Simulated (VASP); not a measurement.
# BaTiO3: structure and properties in VASP, part 2 of 6

What structure does BaTiO3 take at this level, and what are its properties? The start is a cell from a database of measured crystal structures.

VASP 6.6.1; AM05; plane waves and PAW (Ba_sv, Ti_sv, O).

So far, gap on the k-mesh (eV): step 2 (full relaxation (AM05)) 2.42. The relaxed cell has a = 5.674, c = 6.986 Å (conventional setting).

## Step 3: Second relaxation

A relaxation keeps the plane waves of the cell it began with, so it is repeated from the new cell, on a basis made for it.

Contents of INCAR:

```
SYSTEM = BaTiO3
PREC = Accurate
ENCUT = 520
EDIFF = 1E-06
NELM = 100
ISMEAR = 0
SIGMA = 0.05
LREAL = .FALSE.
ALGO = Normal
GGA = AM
NBANDS = 26
LASPH = .TRUE.
LORBIT = 11
LWAVE = .FALSE.
LCHARG = .FALSE.
KPAR = 4
IBRION = 2
NSW = 60
ISIF = 3
EDIFFG = -0.01
```

Contents of POSCAR:

```
BaTiO3
1.0
    2.8370144333      1.6379510467      2.3287586525
   -2.8370144333      1.6379510467      2.3287586525
    0.0000000000     -3.2759020935      2.3287586525
Ba Ti O
1 1 3
Direct
    0.9967691348      0.9967691348      0.9967691348
    0.4832457375      0.4832457375      0.4832457375
    0.5100358558      0.5100358558      0.0191134162
    0.0191134162      0.5100358558      0.5100358558
    0.5100358558      0.0191134162      0.5100358558
```

Contents of KPOINTS:

```
Automatic mesh
0
Gamma
6 6 6
0 0 0
```

Potentials, in the order of the species: Ba_sv, Ti_sv and O (PBE family, release 64).

Launch:

```bash
$ mpirun -np 4 vasp_std
```

What it wrote:

```text
[banner, memory and clock lines left out]
running    4 mpi-ranks, on    1 nodes
 distrk:  each k-point on    1 cores,    4 groups
 distr:  one band on    1 cores,    1 groups

 POSCAR found type information on POSCAR BaTiO
 POSCAR found :  3 types and       5 ions
 [... a notice as in an earlier step ...]

 LDA part: xc-table for (Slater+PW92), standard interpolation
 POSCAR, INCAR and KPOINTS ok, starting setup
 FFT: planning ... GRIDC
 FFT: planning ... GRID_SOFT
 FFT: planning ... GRID
 WAVECAR not read
 entering main loop
       N       E                     dE             d eps       ncg     rms          rms(c)
DAV:   1     0.443407175833E+03    0.44341E+03   -0.21131E+04  1664   0.166E+03
DAV:   2    -0.158232320738E+01   -0.44499E+03   -0.43026E+03  1984   0.454E+02
DAV:   3    -0.485874640886E+02   -0.47005E+02   -0.46287E+02  2356   0.141E+02
DAV:   4    -0.505447356442E+02   -0.19573E+01   -0.19543E+01  2454   0.264E+01
DAV:   5    -0.505999775136E+02   -0.55242E-01   -0.55229E-01  2290   0.338E+00    0.234E+01
DAV:   6    -0.410074196905E+02    0.95926E+01   -0.59567E+01  2550   0.718E+01    0.998E+00
DAV:   7    -0.409657615579E+02    0.41658E-01   -0.11264E+01  2260   0.248E+01    0.704E+00
DAV:   8    -0.407929818004E+02    0.17278E+00   -0.96614E-01  2180   0.932E+00    0.281E+00
DAV:   9    -0.408222281558E+02   -0.29246E-01   -0.23781E-01  2336   0.342E+00    0.118E+00
DAV:  10    -0.408091690043E+02    0.13059E-01   -0.89894E-02  2182   0.315E+00    0.354E-01
DAV:  11    -0.408085198314E+02    0.64917E-03   -0.40394E-03  2282   0.507E-01    0.762E-02
DAV:  12    -0.408085696309E+02   -0.49799E-04   -0.51458E-04  1900   0.229E-01    0.321E-02
DAV:  13    -0.408085597510E+02    0.98798E-05   -0.77622E-05  2588   0.692E-02    0.159E-02
DAV:  14    -0.408085612566E+02   -0.15056E-05   -0.54609E-06  1826   0.186E-02    0.660E-03
DAV:  15    -0.408085609156E+02    0.34107E-06   -0.13589E-06  1056   0.956E-03
   1 F= -.40808561E+02 E0= -.40808561E+02  d E =-.408086E+02
 curvature:   0.00 expect dE= 0.000E+00 dE for cont linesearch  0.000E+00
 trial: gam= 0.00000 g(F)=  0.182E-05 g(S)=  0.455E-06 ort = 0.000E+00 (trialstep = 0.100E+01)
 search vector abs. value=  0.227E-05
 reached required accuracy - stopping structural energy minimisation
```

The job ended after 12 s (4 MPI ranks of AMD EPYC 9R14 (Zen 4), shared host; peak memory 0.72 GiB; 46 s of CPU time).

Parts of OUTCAR (step 3):

```text
  LATTYP: Found a trigonal (rhomboedric) cell.
 ALAT       =     4.0192849349
 COS(alpha) =     0.0035500363

The static configuration has the point symmetry C_3v.

 Found     32 irreducible k-points:

   ENCUT  =  520.0 eV  38.22 Ry    6.18 a.u.   7.47  7.47  7.47*2*pi/ulx,y,z

   NELECT =      40.0000    total number of electrons

 E-fermi :   3.9173

 k-point     1 :       0.0000    0.0000    0.0000
  band No.  band energies     occupation
    ...
     16       2.2388      2.00000
     17       2.5330      2.00000
     18       2.9840      2.00000
     19       3.1352      2.00000
     20       3.1352      2.00000
     21       6.0067      0.00000
     22       6.0067      0.00000
     23       6.1714      0.00000
     24       8.1138      0.00000
     25       8.1138      0.00000
    ...

 k-point     2 :       0.1667   -0.0000    0.0000
  band No.  band energies     occupation
    ...
     16       1.9929      2.00000
     17       2.3458      2.00000
     18       2.6042      2.00000
     19       3.0271      2.00000
     20       3.0571      2.00000
     21       6.0474      0.00000
     22       6.3648      0.00000
     23       6.3916      0.00000
     24       8.1097      0.00000
     25       8.7100      0.00000
    ...

  Total        0.0042045      0.0042045      0.0034384      0.0000000     -0.0000000      0.0000000
  in kB        0.1037485      0.1037485      0.0848467      0.0000000     -0.0000000      0.0000000
  external PRESSURE =       0.0974479 kB  Pullay stress =       0.0000000 kB

  energy-cutoff  :      520.00
  volume of cell :       64.93
      direct lattice vectors                 reciprocal lattice vectors
     2.837014433  1.637951047  2.328758652     0.176241613  0.101753143  0.143137776
    -2.837014433  1.637951047  2.328758652    -0.176241613  0.101753143  0.143137776
     0.000000000 -3.275902094  2.328758652     0.000000000 -0.203506285  0.143137776

 POSITION                                       TOTAL-FORCE (eV/Angst)
 -----------------------------------------------------------------------------------
      0.00000     -0.00000      6.96370        -0.000000     -0.000000      0.005286
      0.00000     -0.00000      3.37609        -0.000000      0.000000     -0.000447
      0.00000      1.60821      2.42001        -0.000000     -0.000764     -0.001613
     -1.39275     -0.80411      2.42001         0.000662      0.000382     -0.001613
      1.39275     -0.80411      2.42001        -0.000662      0.000382     -0.001613
 -----------------------------------------------------------------------------------
    total drift:                               -0.000000      0.000002      0.000320

  FREE ENERGIE OF THE ION-ELECTRON SYSTEM (eV)
  ---------------------------------------------------
  free  energy   TOTEN  =       -40.8085609156 eV

  energy  without entropy=      -40.8085609156  energy(sigma->0) =      -40.80856092

 total charge
# of ion       s       p       d       tot
------------------------------------------
    1        2.001   5.639   0.327   7.967
    2        2.225   6.280   1.810  10.315
    3        1.562   3.453   0.000   5.016
    4        1.562   3.453   0.000   5.016
    5        1.562   3.453   0.000   5.016
--------------------------------------------------
tot          8.914  22.278   2.137  33.329

[... 4 parts as in an earlier step ...]

[... 7 further parts left out ...]
```

CONTCAR:

```
BaTiO3
   1.00000000000000
     2.8370144332999998    1.6379510467000000    2.3287586524999999
    -2.8370144332999998    1.6379510467000000    2.3287586524999999
     0.0000000000000000   -3.2759020935000001    2.3287586524999999
  Ba              Ti              O
     1     1     3
Direct
     0.9967691347999974    0.9967691347999974    0.9967691347999974
     0.4832457374999990    0.4832457374999990    0.4832457374999990
     0.5100358557999982    0.5100358557999982    0.0191134161999997
     0.0191134161999997    0.5100358557999982    0.5100358557999982
     0.5100358557999982    0.0191134161999997    0.5100358557999982
```

Little changed from the start: no atom moved by 0.005 Å and no cell edge by 0.1 %.

This step gave:

```
Fermi energy                    : 3.917 eV
pressure                        : 0.009745 GPa
SCF cycles over all ionic steps : 15
least direct gap on the k-mesh  : 2.872 eV
```

It ends with a largest force of 0.005 eV/Å and a pressure of 0.01 GPa. The volume moved by under 0.01 %: the run met its threshold at the first step.

## Step 4: Single point with fields (AM05)

A single point on the relaxed cell gives a clean self-consistent state, with density, ELF and potential written out.

Edit INCAR of step 3 so:

```diff
@@ -14,7 +14,5 @@
 LWAVE = .FALSE.
-LCHARG = .FALSE.
-KPAR = 4
-IBRION = 2
-NSW = 60
-ISIF = 3
-EDIFFG = -0.01
+LCHARG = .TRUE.
+ISIF = 2
+LELF = .TRUE.
+LVHAR = .TRUE.
```

POSCAR is that of step 3.

KPOINTS is that of step 3.

Launch:

```bash
$ mpirun -np 4 vasp_std
```

What it wrote:

```text
[banner, memory and clock lines left out]
running    4 mpi-ranks, on    1 nodes
 distrk:  each k-point on    4 cores,    1 groups
 distr:  one band on    1 cores,    4 groups

 POSCAR found type information on POSCAR BaTiO
 POSCAR found :  3 types and       5 ions
 [... a notice as in an earlier step ...]

 LDA part: xc-table for (Slater+PW92), standard interpolation
|                                                                             |
|           W    W    AA    RRRRR   N    N  II  N    N   GGGG   !!!           |
|           W    W   A  A   R    R  NN   N  II  NN   N  G    G  !!!           |
|           W    W  A    A  R    R  N N  N  II  N N  N  G       !!!           |
|           W WW W  AAAAAA  RRRRR   N  N N  II  N  N N  G  GGG   !            |
|           WW  WW  A    A  R   R   N   NN  II  N   NN  G    G                |
|           W    W  A    A  R    R  N    N  II  N    N   GGGG   !!!           |
|                                                                             |
|     The number of bands has been changed from the values supplied in        |
|     The orbitals not found in the WAVECAR file will be initialized with     |
|     random numbers, which is usually adequate. For correlated               |
|     calculations, however, you should redo the groundstate calculation.     |
|     I found NBANDS = 26. Now, NBANDS = 28.                                  |
|                                                                             |

 POSCAR, INCAR and KPOINTS ok, starting setup
 FFT: planning ... GRIDC
 FFT: planning ... GRID_SOFT
 FFT: planning ... GRID
 WAVECAR not read
 entering main loop
       N       E                     dE             d eps       ncg     rms          rms(c)
DAV:   1     0.439434101966E+03    0.43943E+03   -0.20799E+04  1792   0.154E+03
DAV:   2    -0.308323032170E+01   -0.44252E+03   -0.42047E+03  2036   0.431E+02
DAV:   3    -0.484606243136E+02   -0.45377E+02   -0.44954E+02  2528   0.135E+02
DAV:   4    -0.505381592721E+02   -0.20775E+01   -0.20725E+01  2664   0.254E+01
DAV:   5    -0.505996427746E+02   -0.61484E-01   -0.61438E-01  2480   0.340E+00    0.234E+01
DAV:   6    -0.410278794498E+02    0.95718E+01   -0.50990E+01  2672   0.667E+01    0.994E+00
DAV:   7    -0.409841105463E+02    0.43769E-01   -0.10425E+01  2388   0.239E+01    0.728E+00
DAV:   8    -0.407976791001E+02    0.18643E+00   -0.70438E-01  2216   0.805E+00    0.324E+00
DAV:   9    -0.408306204231E+02   -0.32941E-01   -0.27436E-01  2572   0.413E+00    0.143E+00
DAV:  10    -0.408103497797E+02    0.20271E-01   -0.13332E-01  2044   0.395E+00    0.448E-01
DAV:  11    -0.408085581852E+02    0.17916E-02   -0.11659E-02  2468   0.793E-01    0.100E-01
DAV:  12    -0.408088582235E+02   -0.30004E-03   -0.19626E-03  2656   0.389E-01    0.158E-01
DAV:  13    -0.408085585575E+02    0.29967E-03   -0.11637E-03  2236   0.356E-01    0.143E-02
DAV:  14    -0.408085595923E+02   -0.10348E-05   -0.43176E-05  2160   0.543E-02    0.558E-03
DAV:  15    -0.408085610370E+02   -0.14447E-05   -0.42471E-06  2308   0.150E-02    0.323E-03
DAV:  16    -0.408085609164E+02    0.12060E-06   -0.22266E-07  1200   0.410E-03
   1 F= -.40808561E+02 E0= -.40808561E+02  d E =-.716371E-21
```

It took 13 s on 4 MPI ranks; peak memory 0.47 GiB; 51 s of CPU time.

OUTCAR, selected parts (step 4):

```text
The static configuration has the point symmetry C_3v.

 Found     32 irreducible k-points:

   k-points           NKPTS =     32   k-points in BZ     NKDIM =     32   number of bands    NBANDS=     28

   NELECT =      40.0000    total number of electrons

 E-fermi :   3.9020

 k-point     1 :       0.0000    0.0000    0.0000
  band No.  band energies     occupation
    ...
     16       2.2389      2.00000
     17       2.5331      2.00000
     18       2.9841      2.00000
     19       3.1353      2.00000
     20       3.1353      2.00000
     21       6.0071      0.00000
     22       6.0071      0.00000
     23       6.1718      0.00000
     24       8.1143      0.00000
     25       8.1143      0.00000
    ...

 k-point     2 :       0.1667   -0.0000    0.0000
  band No.  band energies     occupation
    ...
     16       1.9930      2.00000
     17       2.3458      2.00000
     18       2.6043      2.00000
     19       3.0272      2.00000
     20       3.0572      2.00000
     21       6.0478      0.00000
     22       6.3652      0.00000
     23       6.3920      0.00000
     24       8.1102      0.00000
     25       8.7105      0.00000
    ...

  Total        0.0016036      0.0016036      0.0007151      0.0000000     -0.0000000      0.0000000
  in kB        0.0395712      0.0395712      0.0176461      0.0000000     -0.0000000      0.0000000
  external PRESSURE =       0.0322629 kB  Pullay stress =       0.0000000 kB

 POSITION                                       TOTAL-FORCE (eV/Angst)
 -----------------------------------------------------------------------------------
      0.00000     -0.00000      6.96370        -0.000000     -0.000000      0.005322
      0.00000     -0.00000      3.37609        -0.000000      0.000000     -0.000473
      0.00000      1.60821      2.42001        -0.000000     -0.000610     -0.001617
     -1.39275     -0.80411      2.42001         0.000528      0.000305     -0.001617
      1.39275     -0.80411      2.42001        -0.000528      0.000305     -0.001617
 -----------------------------------------------------------------------------------
    total drift:                               -0.000000      0.000002     -0.000145

  FREE ENERGIE OF THE ION-ELECTRON SYSTEM (eV)
  ---------------------------------------------------
  free  energy   TOTEN  =       -40.8085609164 eV

  energy  without entropy=      -40.8085609164  energy(sigma->0) =      -40.80856092

[... 8 parts as in an earlier step ...]

[... 5 further parts left out ...]
```

Numbers from this step:

```
electronic steps : 16
bands            : 28
Fermi energy     : 3.902 eV
pressure         : 0.003226 GPa
```

Valence electrons inside each PAW sphere by angular momentum. Sphere charges, by row:

```
atom  s (e)  p (e)  d (e)  tot (e)
 Ba1  2.001  5.639  0.327    7.967
 Ti2  2.225   6.28   1.81    10.31
  O3  1.562  3.453      0    5.016
  O4  1.562  3.453      0    5.016
  O5  1.562  3.453      0    5.016
```

Electrostatic potential energy in the ac plane of the conventional cell at fractional y = 0.000, with atoms of Ba and Ti and O within 0.2 Å of it. With pseudopotentials it is smooth inside the atoms' cores, unlike the true potential.

Ten even steps from '0' (-51 eV) to '9' (4 eV), each cell a mean:
```
4568998215998764
5678999889999876
7789999999999887
8999999999999998
9999999999999999
9999999999999999
8999999999999998
3589999999999974
0169999999999830
0048999999999710
0159999999999720
2589999999999863
8899999999999998
9999999999999999
9999999999999999
8899999999999988
7789999889999877
5678998215999765
3568996002998754
```
Columns run along a (5.7 Å; values clipped at the 3rd and 97th percentile), rows up along c (7.0 Å), edges of the conventional cell, whose origin can differ from the input's. Atoms in or near the plane, at fractional coordinates: Ba at (0.00, 0.00), Ti at (0.00, 0.48), O at (0.50, 0.01).

Valence density in the ac plane of the conventional cell at fractional y = 0.000, with atoms of Ba and Ti and O within 0.2 Å of it. It is the smooth field of the valence electrons, not physical close to the nuclei.

Ten steps, logarithmic in the rise over the least value, from '_' (0 e/Å³) to '@' (13 e/Å³), each cell a mean:
```
==++==::..::==####**--..::==++==
++==--::__..::====--::__..--==++
==--::..____....::..______..----
............__________..........
____..::::::..____....::::....__
__..::----::....__..::----::..__
....::----::..____..::----::....
++--::::::....______..::::::--==
%%##--....____________....::++%%
@@%%==::..____________....--**@@
@@##==::::..________..::::--**%%
++==------::..____..::--------++
::::::----::..____..::------::::
__..::::::::..______..::::::....
____........__________........__
::::..______....::..______....::
====--..__..::====--::____::--==
++++==::..::==####**--....--==++
--====--..::++%%%%##==..::==++==
```
Columns run along a (5.7 Å), rows up along c (7.0 Å), edges of the conventional cell, whose origin can differ from the input's. Atoms in or near the plane, at fractional coordinates: Ba at (0.00, 0.00), Ti at (0.00, 0.48), O at (0.50, 0.01).

ELF in the ac plane of the conventional cell at fractional y = 0.000, with atoms of Ba and Ti and O within 0.2 Å of it. It is the smooth field of the valence electrons, not physical close to the nuclei.

Ten even steps from '0' (0.02) to '9' (0.95), each cell a mean:
```
6885148878612887
8983025776301688
8741001332100268
3111210000122112
0025641001355310
0146752001467520
0036752001367510
3113431000244212
8510100000011137
9721110000011149
8523531000244237
3226752001467413
0147752001477620
0136641000256520
0012210000023100
5310001332100124
8862025776410478
8884148878622798
5795158658723886
```
Columns run along a (5.7 Å), rows up along c (7.0 Å), edges of the conventional cell, whose origin can differ from the input's. Atoms in or near the plane, at fractional coordinates: Ba at (0.00, 0.00), Ti at (0.00, 0.48), O at (0.50, 0.01).

In this run the pressure is 0.00 GPa, small enough to go on.

[end of part 2 of 6]

[Lines on the potential files, build, host, timing and source positions are cut from VASP's logs without a mark.]

[Logs are printed without paths, hosts, clocks, repeated set-up lines and the standing remarks that a program may print on its own settings, such as how far it seeks lower states.]

[Hosts, paths, dates, database ids (printed as entryN), source tags and the programs' standing remarks are cut or masked in the printed files.]

[A measured line is paired with the nearest computed mode of its activity, which favours agreement.]

[In band tables of VASP the shares of atoms and orbitals are scaled to a sum of 1 inside the atoms' spheres.]
